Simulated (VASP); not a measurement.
Level of theory: HSE06 screened hybrid, VASP's PBE PAW potentials (set 64) (plane waves; VASP).

The input files of a VASP run:

POSCAR:
```
Zr32O63
1
   10.3674809375     0.0000000000    -0.0163800934
    0.0000000000    10.5040183098     0.0000000000
   -1.7745294596     0.0000000000    10.5784992916
Zr O
32 63
Direct
  0.3694579627   0.4677330887   0.3882393979
  0.1361401696   0.0215597705   0.1060331079
  0.1386785119   0.2274662677   0.3550437535
  0.3617584236   0.2689359087   0.1418168356
  0.3617716177   0.4795134717   0.8942522249
  0.1331623791   0.0251727473   0.6082957178
  0.1362381899   0.2295793322   0.8563701741
  0.3618242965   0.2716152028   0.6458657468
  0.3643342885   0.9759976952   0.3969930518
  0.1382126461   0.5198285479   0.1042510912
  0.1280216849   0.7351873159   0.3410762000
  0.3633997180   0.7721154346   0.1458273479
  0.3584130509   0.9827573835   0.8988139283
  0.1242465226   0.5127010600   0.6127149228
  0.1358534195   0.7296097436   0.8547681762
  0.3710782612   0.7816001595   0.6604828512
  0.8613391265   0.4785107116   0.3930888186
  0.6369965153   0.0222741382   0.1043086989
  0.6414418390   0.2254520229   0.3539607570
  0.8624112010   0.2720076468   0.1444308474
  0.8620116101   0.4783266735   0.8946459357
  0.6383100766   0.0227961288   0.6056543860
  0.6360974447   0.2294633103   0.8557370064
  0.8553855163   0.2693013244   0.6469330510
  0.8599370867   0.9788403566   0.3951001530
  0.6368769142   0.5207370539   0.1038246941
  0.6384083765   0.7289426931   0.3547292360
  0.8564283147   0.7727147272   0.1411192058
  0.8616645491   0.9796865277   0.8959460791
  0.6376612201   0.5226484139   0.6041684082
  0.6408036005   0.7277581711   0.8563332362
  0.8604301947   0.7724278181   0.6456686312
  0.0350683142   0.0810850368   0.4227882759
  0.4662110180   0.4141603024   0.0742984069
  0.4700804889   0.3328268206   0.3227252849
  0.0339609880   0.1661686413   0.1754400411
  0.2735051376   0.1280093474   0.0123133335
  0.2284514389   0.3771823075   0.4897217851
  0.2273717739   0.3752521072   0.2363102544
  0.2761318976   0.1203053235   0.2634043268
  0.0326929201   0.0852956001   0.9240582197
  0.4650050331   0.4177210701   0.5741610850
  0.4656217317   0.3375573242   0.8248061433
  0.0307854903   0.1657769877   0.6727609862
  0.2723442385   0.1251990772   0.5133330349
  0.2248647506   0.3713451940   0.9879025032
  0.2225962587   0.3769380306   0.7402153708
  0.2730635210   0.1244746697   0.7632447458
  0.0597235454   0.5848858690   0.4332723394
  0.4655823369   0.9151286351   0.0774184458
  0.4675683318   0.8356472309   0.3265697024
  0.0299821326   0.6651931196   0.1667859926
  0.2754190236   0.6285774170   0.0110161340
  0.2389237951   0.8360102568   0.4915235732
  0.2242603282   0.8793700837   0.2392595686
  0.2743341179   0.6200242346   0.2714965293
  0.0352190645   0.5823998881   0.9217963402
  0.4660066594   0.9227518338   0.5806466130
  0.4702372282   0.8415321025   0.8299838925
  0.0291007918   0.6629144607   0.6770722480
  0.2236755730   0.8713961341   0.9904112801
  0.2247915222   0.8828080727   0.7422792365
  0.2749698793   0.6222240438   0.7478605648
  0.5337835622   0.0837714414   0.4215853101
  0.9674342434   0.4145748420   0.0761475773
  0.9690411153   0.3380932703   0.3287607714
  0.5347952846   0.1650499482   0.1732127649
  0.7742887488   0.1291170164   0.0115818970
  0.7251102591   0.3722202922   0.4857410790
  0.7270997420   0.3792166591   0.2390171802
  0.7766247198   0.1216452011   0.2617963516
  0.5308310797   0.0879080706   0.9242965696
  0.9593377349   0.4163518417   0.5791919566
  0.9642628530   0.3345688072   0.8256145384
  0.5340380952   0.1688482266   0.6719588635
  0.7754846986   0.1281348989   0.5112022970
  0.7249190658   0.3721870865   0.9883163114
  0.7228280599   0.3795937966   0.7372871124
  0.7739656207   0.1226725103   0.7616902599
  0.5301298193   0.5876187302   0.4245282760
  0.9644874970   0.9164675592   0.0778158367
  0.9610511726   0.8348228456   0.3230966732
  0.5336754684   0.6637049878   0.1745262545
  0.7734323491   0.6283855038   0.0101480772
  0.7242615801   0.8719107274   0.4889520040
  0.7222838251   0.8788743077   0.2378601805
  0.7777699412   0.6212900858   0.2619539892
  0.5312562768   0.5876231742   0.9230749697
  0.9674136163   0.9128571857   0.5755355336
  0.9661439926   0.8351288235   0.8280880003
  0.5306516781   0.6659017515   0.6731340711
  0.7757377238   0.6283335080   0.5101947664
  0.7239650450   0.8714583816   0.9880823421
  0.7247858075   0.8794185421   0.7387960170
  0.7730402638   0.6218989060   0.7608512376
```

File KPOINTS:
```
Automatic mesh
0
Gamma
1 1 1
0 0 0
```

**INCAR**
```
SYSTEM = Zr32O63
PREC = Normal
ENCUT = 400
EDIFF = 1E-5
NELM = 50
ALGO = Normal
LREAL = Auto
LASPH = .TRUE.
ISMEAR = 0
SIGMA = 0.05
GGA = PE
LMAXMIX = 4
LWAVE = .FALSE.
LCHARG = .FALSE.
NELMIN = 4
ISYM = 0
NELECT = 760.0
HFSCREEN = 0.2
AEXX = 0.25
LHFCALC = .TRUE.
PRECFOCK = Fast
ISIF = 0
```

POTCAR, in this order: Zr_sv O (PBE.64 set). Program: vasp_gam. Read from the step before: WAVECAR.

The resulting files:

OSZICAR:
```
       N       E                     dE             d eps       ncg     rms          rms(c)
DAV:   1    -0.111944142107E+04   -0.11194E+04   -0.29016E+01   976   0.978E+00    0.148E+01
DAV:   2    -0.111916180944E+04    0.27961E+00   -0.17446E+00   968   0.283E+00    0.984E+00
DAV:   3    -0.111893218374E+04    0.22963E+00   -0.81484E-01  1048   0.160E+00    0.487E+00
DAV:   4    -0.111892195961E+04    0.10224E-01   -0.12354E-01  1128   0.527E-01    0.245E+00
DAV:   5    -0.111890958265E+04    0.12377E-01   -0.30220E-02  1032   0.265E-01    0.123E+00
DAV:   6    -0.111890776206E+04    0.18206E-02   -0.58260E-03  1064   0.115E-01    0.661E-01
DAV:   7    -0.111890708609E+04    0.67597E-03   -0.93912E-04  1248   0.554E-02    0.368E-01
DAV:   8    -0.111890694685E+04    0.13924E-03   -0.35582E-04  1088   0.339E-02    0.200E-01
DAV:   9    -0.111890692961E+04    0.17246E-04   -0.70924E-05   952   0.164E-02    0.111E-01
DAV:  10    -0.111890693522E+04   -0.56148E-05   -0.25774E-05   632   0.112E-02
   1 F= -.11189069E+04 E0= -.11189069E+04  d E =-.198859E-17
```

### OUTCAR
```
------------------------ aborting loop because EDIFF is reached ----------------------------------------
  volume of cell :     1151.70
      direct lattice vectors                 reciprocal lattice vectors
    10.367480937  0.000000000 -0.016380093     0.096481017  0.000000000  0.016184565
     0.000000000 10.504018310  0.000000000     0.000000000  0.095201662  0.000000000
    -1.774529460  0.000000000 10.578499292     0.000149394  0.000000000  0.094556428
 POSITION                                       TOTAL-FORCE (eV/Angst)
 -----------------------------------------------------------------------------------
      3.14141      4.91308      4.10094         0.278484     -0.198441     -0.035741
      1.22327      0.22646      1.11944        -0.157807      0.006027     -0.138116
      0.80771      2.38931      3.75356        -0.178812     -0.043777     -0.164444
      3.49887      2.82491      1.49428         0.180729     -0.006900      0.113216
      2.16378      5.03682      9.45392         0.204387     -0.062037      0.153402
      0.30112      0.26441      6.43267        -0.246110      0.101450     -0.046390
     -0.10721      2.41151      9.05688        -0.161576      0.010660     -0.113108
      2.60510      2.85305      6.82636         0.185572     -0.001536      0.163512
      3.07275     10.25190      4.19362         0.265296      0.020699      0.067119
      1.24792      5.46029      1.10056        -0.202709     -0.042871     -0.182522
      0.72201      7.72242      3.60598        -0.208748      0.086605     -0.216008
      3.50876      8.11031      1.53668         0.211663      0.053929      0.066514
      2.12087     10.32290      9.50223         0.182463      0.028248      0.143481
      0.20084      5.38542      6.47957        -0.348928     -0.110552      0.007054
     -0.10835      7.66383      9.03994        -0.252795      0.038839     -0.066626
      2.67510      8.20994      6.98084         0.244631      0.194449      0.213333
      8.23237      5.02629      4.14418         0.011169     -0.116037      0.076568
      6.41895      0.23397      1.09300        -0.165967      0.004359     -0.098647
      6.02202      2.36815      3.73387        -0.178412     -0.002098     -0.132618
      8.68473      2.85717      1.51374         0.156770     -0.010923      0.101093
      7.34931      5.02435      9.44989         0.174459     -0.022278      0.106177
      5.54292      0.23945      6.39646        -0.177509      0.010070     -0.105776
      5.07620      2.41029      9.04199        -0.161928      0.001632     -0.107974
      7.72019      2.82875      6.82957         0.168735      0.017311      0.113980
      8.21426     10.28176      4.16548         0.145282      0.015492      0.102601
      6.41857      5.46983      1.08788        -0.172942     -0.026945     -0.117303
      5.98921      7.65683      3.74205        -0.150561      0.036064     -0.130824
      8.62858      8.11661      1.47880         0.136937      0.024544      0.092943
      7.34341     10.29065      9.46365         0.173134      0.027820      0.120134
      5.53883      5.48991      6.38075        -0.140530     -0.032512     -0.106342
      5.12393      7.64439      9.04822        -0.142929      0.010413     -0.071894
      7.77474      8.11360      6.81611         0.147400      0.010753      0.102368
     -0.38668      0.85172      4.47189         0.045448     -0.000605      0.105348
      4.70159      4.35035      0.77833        -0.044825      0.033103     -0.079462
      4.30086      3.49602      3.40625        -0.125014      0.082268     -0.038199
      0.04077      1.74544      1.85534         0.044322      0.015476      0.089286
      2.81371      1.34461      0.12578        -0.104414      0.011112      0.000228
      1.49944      3.96193      5.17678         0.128886      0.001040      0.005658
      1.93793      3.94166      2.49608         0.148030      0.023121      0.024476
      2.39537      1.26369      2.78190        -0.158011     -0.018160      0.005983
     -1.30083      0.89595      9.77461         0.037294     -0.025265      0.087007
      3.80207      4.38775      6.06615        -0.045473      0.025163     -0.117569
      3.36368      3.54571      8.71758        -0.064153     -0.027015     -0.090280
     -0.87467      1.74132      7.11630         0.074259     -0.029187      0.077867
      1.91260      1.31509      5.42583        -0.133155      0.017232     -0.008463
      0.57822      3.90062     10.44684         0.127174     -0.012228      0.006239
      0.99423      3.95936      7.82672         0.091782      0.056593     -0.019606
      1.47658      1.30748      8.06951        -0.121113     -0.007601     -0.003411
     -0.14967      6.14365      4.58239         0.068694      0.040963      0.139702
      4.68953      9.61253      0.81134        -0.077434      0.015991     -0.093170
      4.26800      8.77765      3.44696        -0.060035     -0.026780     -0.093094
      0.01487      6.98720      1.76385         0.070805      0.044529      0.175193
      2.83585      6.60259      0.11202        -0.125570      0.014621     -0.011802
      1.60481      8.78147      5.19567         0.112720     -0.043257     -0.019074
      1.90044      9.23692      2.52733         0.080304     -0.022962      0.031854
      2.36238      6.51275      2.86753        -0.137098     -0.020139      0.048786
     -1.27062      6.11754      9.75065         0.043404      0.008980      0.077727
      3.80094      9.69260      6.13474        -0.046781     -0.052447     -0.091252
      3.40234      8.83947      8.77228        -0.103687     -0.085210     -0.162168
     -0.89978      6.96327      7.16193         0.084777     -0.010239      0.073693
      0.56144      9.15316     10.47340         0.130677     -0.018895      0.008553
      1.01333      9.27303      7.84852         0.153142      0.014540     -0.004078
      1.52364      6.53585      7.90674        -0.110580     -0.003023     -0.040051
      4.78588      0.87994      4.45100         0.035903     -0.020563      0.117894
      9.89473      4.35470      0.78968        -0.048939      0.030394     -0.087217
      9.46312      3.55134      3.46192        -0.061598     -0.021566     -0.067709
      5.23711      1.73369      1.82357         0.059424     -0.006578      0.066344
      8.00687      1.35625      0.10984        -0.117439      0.020033     -0.004085
      6.65560      3.90981      5.12653         0.114869     -0.015066     -0.005094
      7.11405      3.98330      2.51653         0.130444      0.035672     -0.000014
      7.58708      1.27776      2.75669        -0.131252     -0.022350      0.020592
      3.86319      0.92339      9.76898         0.056348     -0.025426      0.086899
      8.91812      4.37337      6.11127         0.073616      0.069158     -0.093965
      8.53190      3.51432      8.71797        -0.044355      0.002780     -0.084254
      4.34422      1.77358      7.09957         0.026892     -0.007573      0.097990
      7.13268      1.34593      5.39505        -0.148540      0.023405      0.000978
      5.76179      3.90946     10.44303         0.134610     -0.007615     -0.009592
      6.18557      3.98726      7.78755         0.143282      0.014280     -0.008991
      6.67243      1.28855      8.04486        -0.126136      0.000606     -0.025771
      4.74277      6.17236      4.48219         0.024066     -0.073725      0.091115
      9.86122      9.62659      0.80738        -0.042081     -0.000581     -0.094717
      9.39034      8.76899      3.40214         0.021118     -0.047603     -0.082829
      5.22317      6.97157      1.83748         0.043722      0.022054      0.085407
      8.00054      6.60057      0.09468        -0.130757      0.044596     -0.011880
      6.64111      9.15857      5.16051         0.133388     -0.027395      0.008638
      7.06617      9.23171      2.50437         0.143610     -0.007632      0.001087
      7.59867      6.52604      2.75834        -0.120013     -0.023031      0.014327
      3.86977      6.17240      9.75605         0.067276     -0.025266      0.075006
      9.00834      9.58867      6.07246        -0.041648      0.063635     -0.065728
      8.54701      8.77221      8.74410        -0.024135     -0.030048     -0.096032
      4.30702      6.99464      7.11206         0.002977      0.053356      0.081156
      7.13709      6.60003      5.38439        -0.128141      0.008585     -0.011346
      5.75231      9.15381     10.44057         0.144623     -0.050031      0.012128
      6.20319      9.23743      7.80348         0.133630      0.008996     -0.004562
      6.66433      6.53244      8.03600        -0.127986     -0.009680     -0.000861
 -----------------------------------------------------------------------------------
    total drift:                                0.054096     -0.049403      0.121304
  FREE ENERGIE OF THE ION-ELECTRON SYSTEM (eV)
  ---------------------------------------------------
  free  energy   TOTEN  =     -1118.9069352212 eV

  energy  without entropy=    -1118.9069352212  energy(sigma->0) =    -1118.90693522
...
```
(Selected blocks of OUTCAR.)

The cell is charged, with a uniform compensating background. The supercell is sampled at Γ alone, which is coarse: total energies, pressure and levels can be off, energies of defects by several tenths of an eV.

The cell is a 2×2×2 supercell of monoclinic ZrO2 (baddeleyite, P2_1/c), the stable phase at ambient conditions, with one oxygen vacancy: vac_O8, charge +2. The cell's shape comes from a PBE relaxation. The run is not spin-polarised, so no state with unpaired spins was tried.
